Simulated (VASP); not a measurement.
These are LDA (Ceperley-Alder, Perdew-Zunger), VASP's LDA PAW potentials (set 64) (plane waves; VASP 6.6.1) values and carry that method's errors.

VASP input:

File POSCAR:
```
Sn
1
   -0.0000000000     2.8429393360     2.8429393360
    2.8429393360     0.0000000000     2.8429393360
    2.8429393360     2.8429393360     0.0000000000
Sn
2
Direct
  0.0000000000   0.0000000000   0.0000000000
  0.2500000000   0.2500000000   0.2500000000
```

File KPOINTS:
```
Automatic mesh
0
gamma
  11 11 11
```

INCAR:
```
SYSTEM = Sn
PREC = Accurate; ENCUT = 500; LREAL = .False.
LASPH = .True.
EDIFF = 1E-6; NELM = 100; ALGO = Normal
LMAXMIX = 4
ISMEAR = 1; SIGMA = 0.1
IBRION = 2; NSW = 40; ISIF = 3
EDIFFG = -0.02; PSTRESS = 450
LWAVE = .False.; LCHARG = .False.
```

POTCAR, in this order: Sn_d (LDA.64 set). Program: vasp_std.

Task: What will the output report for the number of irreducible k-points (NKPTS), largest plane-wave count, number of space-group operations, FFT grid (NGX, NGY, NGZ)?

Result: 
* **number of irreducible k-points (NKPTS)**: 56
* **largest plane-wave count**: 1211
* **number of space-group operations**: 48
* **FFT grid (NGX, NGY, NGZ)**: 30 × 30 × 30

The compound is Sn in the diamond structure, grey tin, stable below 13 °C at ambient pressure. It was relaxed first under an external pressure of 45 GPa, where this structure is hypothetical: real tin is then in a denser metallic phase.
